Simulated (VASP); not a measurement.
Method: modified Becke-Johnson potential (mBJ), VASP's PBE PAW potentials (set 64) (plane waves; VASP 6.6.1).

VASP ran on this input.

File POSCAR:
```
C14Si2
1
   -0.0094524068     3.8251870999     3.8251870999
    3.8251870999    -0.0094524068     3.8251870999
    3.8251870999     3.8251870999    -0.0094524068
C Si
14 2
Direct
  0.0033700598   0.9959373151   0.9959373151
  0.1216299402   0.1290626849   0.1290626849
  0.9887734895   0.0281121897   0.4887734895
  0.1362265105   0.0968878103   0.6362265105
  0.9887734895   0.4887734895   0.0281121897
  0.1362265105   0.6362265105   0.0968878103
  0.5014428104   0.0014428104   0.0014428104
  0.6235571896   0.1235571896   0.1235571896
  0.4959373151   0.9959373151   0.5033700598
  0.6290626849   0.1290626849   0.6216299402
  0.4959373151   0.5033700598   0.9959373151
  0.6290626849   0.6216299402   0.1290626849
  0.5281121897   0.4887734895   0.4887734895
  0.5968878103   0.6362265105   0.6362265105
  0.9872618774   0.4872618774   0.4872618774
  0.1377381226   0.6377381226   0.6377381226
```

### INCAR
```
# general
SYSTEM  = C14Si2
PREC    = Accurate
ENCUT   = 500
LREAL   = Auto
LASPH   = .TRUE.

# electronic loop
EDIFF   = 1E-6
NELM    = 200
ALGO    = Normal
LMIXTAU = .TRUE.

# smearing
ISMEAR  = 0
SIGMA   = 0.05

# functional
METAGGA = MBJ

# ions
ISIF    = 0

# output
LWAVE   = .FALSE.
LCHARG  = .FALSE.
```

File KPOINTS:
```
Automatic mesh
0
Gamma
4 4 4
0 0 0
```

POTCAR, in this order: C Si (PBE.64 set). Program: vasp_std. Read from the step before: WAVECAR.

Output

### OUTCAR
```
 ion  position               nearest neighbor table
   1  0.003  0.996  0.996-   4 1.59   6 1.59   8 1.68   2 1.70
   2  0.122  0.129  0.129-   3 1.59   5 1.59   7 1.68   1 1.70
   3  0.989  0.028  0.489-   2 1.59  10 1.59   4 1.62  16 1.74  15 2.48
   4  0.136  0.097  0.636-   1 1.59   9 1.59   3 1.62  15 1.74  16 2.48
   5  0.989  0.489  0.028-   2 1.59  12 1.59   6 1.62  16 1.74  15 2.48
   6  0.136  0.636  0.097-   1 1.59  11 1.59   5 1.62  15 1.74  16 2.48
   7  0.501  0.001  0.001-   8 1.62   2 1.68  10 1.68  12 1.68
   8  0.624  0.124  0.124-   7 1.62   1 1.68   9 1.68  11 1.68
   9  0.496  0.996  0.503-   4 1.59  14 1.59   8 1.68  10 1.70
  10  0.629  0.129  0.622-   3 1.59  13 1.59   7 1.68   9 1.70
  11  0.496  0.503  0.996-   6 1.59  14 1.59   8 1.68  12 1.70
  12  0.629  0.622  0.129-   5 1.59  13 1.59   7 1.68  11 1.70
  13  0.528  0.489  0.489-  10 1.59  12 1.59  14 1.62  16 1.74  15 2.48
  14  0.597  0.636  0.636-   9 1.59  11 1.59  13 1.62  15 1.74  16 2.48
  15  0.987  0.487  0.487-   4 1.74  14 1.74   6 1.74  16 1.99   5 2.48   3 2.48  13 2.48
  16  0.138  0.638  0.638-   3 1.74  13 1.74   5 1.74  15 1.99   6 2.48  14 2.48   4 2.48
  LATTYP: Found a trigonal (rhomboedric) cell.
 ALAT       =     5.4096397335
 COS(alpha) =     0.4975273844
 Subroutine PRICEL returns:
 Original cell was already a primitive cell.
 Subroutine GETGRP returns: Found 12 space group operations
The static configuration has the point symmetry C_1h.
 The point group associated with its full space group is D_3d.
The dynamic configuration has the point symmetry C_1h.
 Subroutine INISYM returns: Found 12 space group operations
 Subroutine IBZKPT returns following result:
 Found     13 irreducible k-points:

 Following reciprocal coordinates:
            Coordinates               Weight
  0.000000  0.000000  0.000000      1.000000
  0.250000  0.000000 -0.000000      6.000000
  0.500000  0.000000 -0.000000      3.000000
  0.250000  0.250000  0.000000      6.000000
  0.500000  0.250000  0.000000     12.000000
 -0.250000  0.250000  0.000000      6.000000
  0.500000  0.500000  0.000000      3.000000
  0.250000  0.250000  0.250000      2.000000
  0.500000  0.250000  0.250000      6.000000
 -0.250000  0.250000  0.250000      6.000000
  0.500000  0.500000  0.250000      6.000000
 -0.250000  0.500000  0.250000      6.000000
  0.500000  0.500000  0.500000      1.000000
   k-points           NKPTS =     13   k-points in BZ     NKDIM =     13   number of bands    NBANDS=     41
   number of dos      NEDOS =    301   number of ions     NIONS =     16
   total plane-waves  NPLWV =  64000
   dimension x,y,z NGX =    40 NGY =   40 NGZ =   40
   dimension x,y,z NGXF=    80 NGYF=   80 NGZF=   80
   ions per type =              14   2
   PREC   = accura    normal or accurate (medium, high low for compatibility)
   ISTART =      1    job   : 0-new  1-cont  2-samecut
   ICHARG =      0    charge: 1-file 2-atom 10-const
   ISPIN  =      1    spin polarized calculation?
   LNONCOLLINEAR =      F non collinear calculations
   LSORBIT =      F    spin-orbit coupling
   INIWAV =      1    electr: 0-lowe 1-rand  2-diag
   ENCUT  =  500.0 eV  36.75 Ry    6.06 a.u.   9.86  9.86  9.86*2*pi/ulx,y,z
   NELM   =    200;   NELMIN=  2; NELMDL=  0     # of ELM steps
   EDIFF  = 0.1E-05   stopping-criterion for ELM
   LREAL  =      T    real-space projection
   NLSPLINE    = F    spline interpolate recip. space projectors
   LMAXMIX     =    2 max onsite mixed and CHGCAR
   VOSKOWN=      0    Vosko Wilk Nusair interpolation
   EDIFFG = 0.1E-04   stopping-criterion for IOM
   NSW    =      0    number of steps for IOM
   NBLOCK =      1;   KBLOCK =      1    inner block; outer block
   IBRION =     -1    ionic relax: 0-MD 1-quasi-New 2-CG
   NFREE  =      0    steps in history (QN), initial steepest desc. (CG)
   ISIF   =      0    stress and relaxation
   ISYM   =      2    0-nonsym 1-usesym 2-fastsym
   TEIN   =    0.0    initial temperature
   TEBEG  =    0.0;   TEEND  =   0.0 temperature during run
   SMASS  =  -3.00    Nose mass-parameter (am)
...
```

File OSZICAR:
```
       N       E                     dE             d eps       ncg     rms          rms(c)
DAV:   1     0.419993105957E+02    0.41999E+02   -0.99280E+00  1066   0.201E+01    0.615E+00
DAV:   2     0.402837967134E+02   -0.17155E+01   -0.15161E+01  1068   0.256E+01    0.710E+00
DAV:   3     0.409934602093E+02    0.70966E+00   -0.35065E-01  1388   0.269E+00    0.624E+00
DAV:   4     0.464805442267E+02    0.54871E+01   -0.34254E-01  1272   0.350E+00    0.265E+00
DAV:   5     0.486368775348E+02    0.21563E+01   -0.22414E-01  1200   0.295E+00    0.140E+00
DAV:   6     0.487771648061E+02    0.14029E+00   -0.74188E-02  1184   0.157E+00    0.126E+00
DAV:   7     0.490721184293E+02    0.29495E+00   -0.52597E-03  1316   0.389E-01    0.741E-01
DAV:   8     0.493545853665E+02    0.28247E+00   -0.65813E-03  1234   0.451E-01    0.364E-01
DAV:   9     0.494596868540E+02    0.10510E+00   -0.93561E-04  1300   0.181E-01    0.182E-01
DAV:  10     0.494864672171E+02    0.26780E-01   -0.20293E-04  1300   0.878E-02    0.152E-01
DAV:  11     0.495402558300E+02    0.53789E-01   -0.26111E-04  1300   0.871E-02    0.492E-02
DAV:  12     0.495446934964E+02    0.44377E-02   -0.11277E-04  1291   0.681E-02    0.259E-02
DAV:  13     0.495564897748E+02    0.11796E-01   -0.22477E-05  1284   0.251E-02    0.874E-03
DAV:  14     0.495593743566E+02    0.28846E-02   -0.10327E-05  1298   0.192E-02    0.128E-02
DAV:  15     0.495662887271E+02    0.69144E-02   -0.18730E-06   924   0.799E-03    0.876E-03
DAV:  16     0.495715433258E+02    0.52546E-02   -0.53341E-07   764   0.487E-03    0.293E-03
DAV:  17     0.495729358064E+02    0.13925E-02   -0.76830E-07   763   0.486E-03    0.134E-03
DAV:  18     0.495736494485E+02    0.71364E-03   -0.12249E-07   761   0.206E-03    0.654E-04
DAV:  19     0.495735581596E+02   -0.91289E-04   -0.47294E-08   761   0.133E-03    0.602E-04
DAV:  20     0.495741799196E+02    0.62176E-03   -0.12755E-08   761   0.649E-04    0.494E-04
DAV:  21     0.495737056981E+02   -0.47422E-03   -0.17018E-08   737   0.804E-04    0.992E-05
DAV:  22     0.495736516855E+02   -0.54013E-04   -0.30633E-09   737   0.303E-04    0.134E-04
DAV:  23     0.495736312344E+02   -0.20451E-04   -0.58051E-10   694   0.107E-04    0.133E-04
DAV:  24     0.495735925814E+02   -0.38653E-04   -0.18753E-10   686   0.610E-05    0.982E-05
DAV:  25     0.495735241128E+02   -0.68469E-04   -0.14614E-10   678   0.556E-05    0.216E-05
DAV:  26     0.495735165521E+02   -0.75607E-05   -0.10488E-10   662   0.521E-05    0.912E-06
DAV:  27     0.495735149048E+02   -0.16472E-05   -0.32280E-11   662   0.248E-05    0.475E-06
DAV:  28     0.495735167471E+02    0.18422E-05   -0.15174E-11   657   0.139E-05    0.558E-06
DAV:  29     0.495735149945E+02   -0.17526E-05   -0.83606E-12   640   0.950E-06    0.405E-06
DAV:  30     0.495735182482E+02    0.32537E-05   -0.84577E-12   616   0.765E-06    0.277E-06
DAV:  31     0.495735198619E+02    0.16136E-05    0.98157E-13   607   0.385E-06    0.333E-06
DAV:  32     0.495735199059E+02    0.44090E-07    0.83529E-12   605   0.201E-06
   1 F= 0.49573520E+02 E0= 0.49573520E+02  d E =-.384451E-13
```

OUTCAR:
```
------------------------ aborting loop because EDIFF is reached ----------------------------------------
  volume of cell :      112.36
      direct lattice vectors                 reciprocal lattice vectors
    -0.009452407  3.825187100  3.825187100    -0.130229050  0.130551656  0.130551656
     3.825187100 -0.009452407  3.825187100     0.130551656 -0.130229050  0.130551656
     3.825187100  3.825187100 -0.009452407     0.130551656  0.130551656 -0.130229050
 POSITION                                       TOTAL-FORCE (eV/Angst)
 -----------------------------------------------------------------------------------
      7.61926      3.81312      3.81312        -0.489683     -0.009176     -0.009176
      0.98623      0.95773      0.95773         0.489683      0.009176      0.009176
      1.96784      5.65163      3.88516        -1.951633      1.550368     -1.951633
      2.80301      2.95386      0.88569         1.951633     -1.550368      1.951633
      1.96784      3.88516      5.65163        -1.951633     -1.951633      1.550368
      2.80301      0.88569      2.95386         1.951633      1.951633     -1.550368
      0.00630      1.92362      1.92362         0.215211      0.215211      0.215211
      0.93936      2.85668      2.85668        -0.215211     -0.215211     -0.215211
      5.73044      3.81312      5.70194        -0.009176     -0.009176     -0.489683
      2.86559      4.78291      2.89410         0.009176      0.009176      0.489683
      5.73044      5.70194      3.81312        -0.009176     -0.489683     -0.009176
      2.86559      2.89410      4.78291         0.009176      0.489683      0.009176
      3.73431      3.88516      3.88516         1.550368     -1.951633     -1.951633
      4.86173      4.71088      4.71088        -1.550368      1.951633      1.951633
      3.71840      5.63572      5.63572         3.360428      3.360428      3.360428
      4.87763      2.96031      2.96031        -3.360428     -3.360428     -3.360428
 -----------------------------------------------------------------------------------
    total drift:                               -0.000000      0.000000      0.000000
  FREE ENERGIE OF THE ION-ELECTRON SYSTEM (eV)
  ---------------------------------------------------
  free  energy   TOTEN  =        49.5735199059 eV

  energy  without entropy=       49.5735199059  energy(sigma->0) =       49.57351991

     CMBJ =    1.0000

     CMBJA=   -0.0120

     CMBJB=    1.0230

     CMBJE=    0.5000

    CMBJ =    1.2546
```
(Selected blocks of OUTCAR.)

OUTCAR:
```
 val. band max:       10.8499932124   @ k =   0.0000   0.0000   0.0000

 cond. band min:      12.4737241002   @ k =   0.0000   0.0000   0.0000


 Fermi energy:        11.0906307190

 k-point     1 :       0.0000    0.0000    0.0000
  band No.  band energies     occupation
      1     -11.0241      2.00000
      2      -6.8046      2.00000
      3      -6.8046      2.00000
      4      -6.5606      2.00000
      5      -5.7432      2.00000
      6      -4.0319      2.00000
      7      -4.0319      2.00000
      8      -3.5983      2.00000
      9      -3.5983      2.00000
     10      -3.4155      2.00000
     11      -3.2493      2.00000
     12      -2.7388      2.00000
     13      -2.7388      2.00000
     14      -1.0770      2.00000
     15       0.0097      2.00000
     16       2.8797      2.00000
     17       3.2852      2.00000
     18       3.2852      2.00000
     19       3.4182      2.00000
     20       3.4182      2.00000
     21       3.4354      2.00000
     22       5.3590      2.00000
     23       5.3590      2.00000
     24       5.5721      2.00000
     25       6.3765      2.00000
     26       6.3765      2.00000
     27       6.8017      2.00000
     28       6.8017      2.00000
     29       7.2194      2.00000
     30       9.3506      2.00000
     31       9.3506      2.00000
     32      10.8500      2.00000
     33      12.4737      0.00000
     34      13.0411      0.00000
     35      13.0411      0.00000
     36      13.1696      0.00000
     37      13.2666      0.00000
     38      13.2666      0.00000
     39      14.4756      0.00000
     40      14.4756      0.00000
     41      14.7110      0.00000

 k-point     2 :       0.2500    0.0000   -0.0000
  band No.  band energies     occupation
      1     -10.6632      2.00000
      2      -7.9907      2.00000
      3      -6.7071      2.00000
      4      -6.3920      2.00000
      5      -6.1056      2.00000
      6      -5.2463      2.00000
      7      -4.7170      2.00000
...
```

mBJ is a potential without an energy functional, so only the levels count.

The cell's shape comes from a PBE relaxation. It is a hypothetical ordered alloy, a 2×2×2 supercell of the diamond structure's primitive cell. The X and L points of the primitive cell fold onto Γ here, so band edges that both lie at Γ don't show that the alloy's gap is direct.
